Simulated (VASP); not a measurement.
Output of a VASP run:

OUTCAR:
```
 ion  position               nearest neighbor table
   1  0.750  0.750  0.750-   3 2.60   3 2.60   3 2.60   3 2.60   2 3.00   2 3.00   2 3.00   2 3.00
                             2 3.00   2 3.00
   2  0.250  0.250  0.250-   3 2.60   3 2.60   3 2.60   3 2.60   1 3.00   1 3.00   1 3.00   1 3.00
                             1 3.00   1 3.00
   3  0.000  0.000  0.000-   1 2.60   1 2.60   1 2.60   1 2.60   2 2.60   2 2.60   2 2.60   2 2.60
  LATTYP: Found a face centered cubic cell.
 ALAT       =     6.0093518344
 Subroutine PRICEL returns:
 Original cell was already a primitive cell.
 Subroutine GETGRP returns: Found 48 space group operations
The static configuration has the point symmetry O_h .
The dynamic configuration has the point symmetry O_h .
The overall configuration has the point symmetry O_h .
 Subroutine INISYM returns: Found 48 space group operations
 Subroutine IBZKPT returns following result:
 Found     29 irreducible k-points:

 Following reciprocal coordinates:
            Coordinates               Weight
  0.000000  0.000000  0.000000      1.000000
  0.125000  0.000000  0.000000      8.000000
  0.250000  0.000000  0.000000      8.000000
  0.375000  0.000000  0.000000      8.000000
  0.500000  0.000000  0.000000      4.000000
  0.125000  0.125000  0.000000      6.000000
  0.250000  0.125000  0.000000     24.000000
  0.375000  0.125000  0.000000     24.000000
  0.500000  0.125000  0.000000     24.000000
 -0.375000  0.125000  0.000000     24.000000
 -0.250000  0.125000  0.000000     24.000000
 -0.125000  0.125000  0.000000     12.000000
  0.250000  0.250000  0.000000      6.000000
  0.375000  0.250000  0.000000     24.000000
  0.500000  0.250000  0.000000     24.000000
 -0.375000  0.250000  0.000000     24.000000
 -0.250000  0.250000  0.000000     12.000000
  0.375000  0.375000  0.000000      6.000000
  0.500000  0.375000  0.000000     24.000000
 -0.375000  0.375000  0.000000     12.000000
  0.500000  0.500000  0.000000      3.000000
  0.375000  0.250000  0.125000     24.000000
  0.500000  0.250000  0.125000     48.000000
 -0.375000  0.250000  0.125000     24.000000
  0.500000  0.375000  0.125000     24.000000
 -0.375000  0.375000  0.125000     48.000000
 -0.250000  0.375000  0.125000     24.000000
 -0.375000  0.500000  0.125000     12.000000
 -0.250000  0.500000  0.250000      6.000000
   k-points           NKPTS =     29   k-points in BZ     NKDIM =     29   number of bands    NBANDS=     36
   number of dos      NEDOS =    301   number of ions     NIONS =      3
   total plane-waves  NPLWV =  21952
   dimension x,y,z NGX =    28 NGY =   28 NGZ =   28
   dimension x,y,z NGXF=    56 NGYF=   56 NGZF=   56
   ions per type =               2   1
   PREC   = accura    normal or accurate (medium, high low for compatibility)
   ISTART =      0    job   : 0-new  1-cont  2-samecut
   ICHARG =      2    charge: 1-file 2-atom 10-const
   ISPIN  =      1    spin polarized calculation?
   LNONCOLLINEAR =      T non collinear calculations
   LSORBIT =      T    spin-orbit coupling
   INIWAV =      1    electr: 0-lowe 1-rand  2-diag
   ENCUT  =  400.0 eV  29.40 Ry    5.42 a.u.   6.93  6.93  6.93*2*pi/ulx,y,z
   NELM   =    100;   NELMIN=  2; NELMDL= -5     # of ELM steps
   EDIFF  = 0.1E-05   stopping-criterion for ELM
   LREAL  =      F    real-space projection
   NLSPLINE    = F    spline interpolate recip. space projectors
   LMAXMIX     =    4 max onsite mixed and CHGCAR
   VOSKOWN=      0    Vosko Wilk Nusair interpolation
   EDIFFG = 0.1E-04   stopping-criterion for IOM
   NSW    =      0    number of steps for IOM
   NBLOCK =      1;   KBLOCK =      1    inner block; outer block
   IBRION =     -1    ionic relax: 0-MD 1-quasi-New 2-CG
   NFREE  =      0    steps in history (QN), initial steepest desc. (CG)
   ISIF   =      2    stress and relaxation
   ISYM   =      2    0-nonsym 1-usesym 2-fastsym
   TEIN   =    0.0    initial temperature
   TEBEG  =    0.0;   TEEND  =   0.0 temperature during run
   SMASS  =  -3.00    Nose mass-parameter (am)
   PSTRESS=    0.0 pullay stress
...
```

File OSZICAR:
```
       N       E                     dE             d eps       ncg     rms          rms(c)
DAV:   1     0.154437910399E+03    0.15444E+03   -0.12001E+04  2088   0.120E+03
DAV:   2    -0.586758083990E+01   -0.16031E+03   -0.15493E+03  2268   0.292E+02
DAV:   3    -0.127117468042E+02   -0.68442E+01   -0.67613E+01  2428   0.590E+01
DAV:   4    -0.127999711456E+02   -0.88224E-01   -0.88048E-01  2224   0.703E+00
DAV:   5    -0.128012482700E+02   -0.12771E-02   -0.12770E-02  2392   0.862E-01    0.126E+01
DAV:   6    -0.121753511136E+02    0.62590E+00   -0.21940E+00  2320   0.172E+01    0.912E+00
DAV:   7    -0.121734407004E+02    0.19104E-02   -0.28837E-01  2152   0.365E+00    0.446E+00
DAV:   8    -0.121610066507E+02    0.12434E-01   -0.19509E-02  2144   0.982E-01    0.635E-01
DAV:   9    -0.121601094744E+02    0.89718E-03   -0.21840E-03  2212   0.577E-01    0.262E-01
DAV:  10    -0.121601125414E+02   -0.30670E-05   -0.47629E-04  2156   0.129E-01    0.142E-01
DAV:  11    -0.121601084286E+02    0.41128E-05   -0.24766E-05  2244   0.446E-02    0.164E-02
DAV:  12    -0.121601078398E+02    0.58878E-06   -0.17775E-06  1892   0.124E-02
   1 F= -.12160108E+02 E0= -.12159949E+02  d E =-.318151E-03  mag=    -0.0000    -0.0000    -0.0000
       N       E                     dE             ncg
       N       E                     dE             ncg
```

**OUTCAR**
```
------------------------ aborting loop because EDIFF is reached ----------------------------------------
  FORCE on cell =-STRESS in cart. coord.  units (eV):
  Direction    XX          YY          ZZ          XY          YZ          ZX
  --------------------------------------------------------------------------------------
  Total       -0.0285052     -0.0285052     -0.0285052     -0.0000000      0.0000000      0.0000000
  in kB       -0.8418047     -0.8418047     -0.8418047     -0.0000000      0.0000000      0.0000000
  external PRESSURE =      -0.8418047 kB  Pullay stress =       0.0000000 kB
  volume of cell :       54.25
      direct lattice vectors                 reciprocal lattice vectors
     0.000000000  3.004675917  3.004675917    -0.166407298  0.166407298  0.166407298
     3.004675917  0.000000000  3.004675917     0.166407298 -0.166407298  0.166407298
     3.004675917  3.004675917  0.000000000     0.166407298  0.166407298 -0.166407298
  FREE ENERGIE OF THE ION-ELECTRON SYSTEM (eV)
  ---------------------------------------------------
  free  energy   TOTEN  =       -12.1601078398 eV

  energy  without entropy=      -12.1597896884  energy(sigma->0) =      -12.15994876

 Ion:    1  E_soc:     -0.0485926

 Ion:    2  E_soc:     -0.0485926

 Ion:    3  E_soc:     -0.0020405
```
(Selected blocks of OUTCAR.)

**POSCAR**
```
Ag2S
1
   -0.0000000000     3.0046759172     3.0046759172
    3.0046759172    -0.0000000000     3.0046759172
    3.0046759172     3.0046759172    -0.0000000000
Ag S
2 1
Direct
  0.7500000000   0.7500000000   0.7500000000
  0.2500000000   0.2500000000   0.2500000000
  0.0000000000   0.0000000000   0.0000000000
```

Problem. Write an INCAR and KPOINTS that could have produced this output.

Solution. One answer among several that fit: the input of the run itself, LDA (Ceperley-Alder, Perdew-Zunger) with spin-orbit coupling, plane waves, VASP's LDA PAW potentials (set 64).

KPOINTS_OPT:
```
k-points along high-symmetry lines
8
Line-mode
Reciprocal
  0.000000   0.000000   0.000000 ! GAMMA
  0.500000   0.000000   0.500000 ! X

  0.500000   0.000000   0.500000 ! X
  0.625000   0.250000   0.625000 ! U

  0.375000   0.375000   0.750000 ! K
  0.000000   0.000000   0.000000 ! GAMMA

  0.000000   0.000000   0.000000 ! GAMMA
  0.500000   0.500000   0.500000 ! L

  0.500000   0.500000   0.500000 ! L
  0.500000   0.250000   0.750000 ! W

  0.500000   0.250000   0.750000 ! W
  0.500000   0.000000   0.500000 ! X
```

### KPOINTS
```
Automatic mesh
0
Gamma
8 8 8
0 0 0
```

### INCAR
```
SYSTEM = Ag2S
PREC = Accurate
ENCUT = 400
EDIFF = 1E-6
NELM = 100
ALGO = Normal
LREAL = .FALSE.
LASPH = .TRUE.
ISMEAR = 0
SIGMA = 0.05
LMAXMIX = 4
LWAVE = .FALSE.
LCHARG = .FALSE.
LSORBIT = .TRUE.
MAGMOM = 0 0 0 0 0 0 0 0 0
GGA_COMPAT = .FALSE.
```

POTCAR, in this order: Ag S (LDA.64 set). Program: vasp_ncl.

The structure comes from a computed database's Ag2S entry (Fm-3m); how it stands against other phases isn't given here. It was relaxed first, which changed the volume by -11 %.
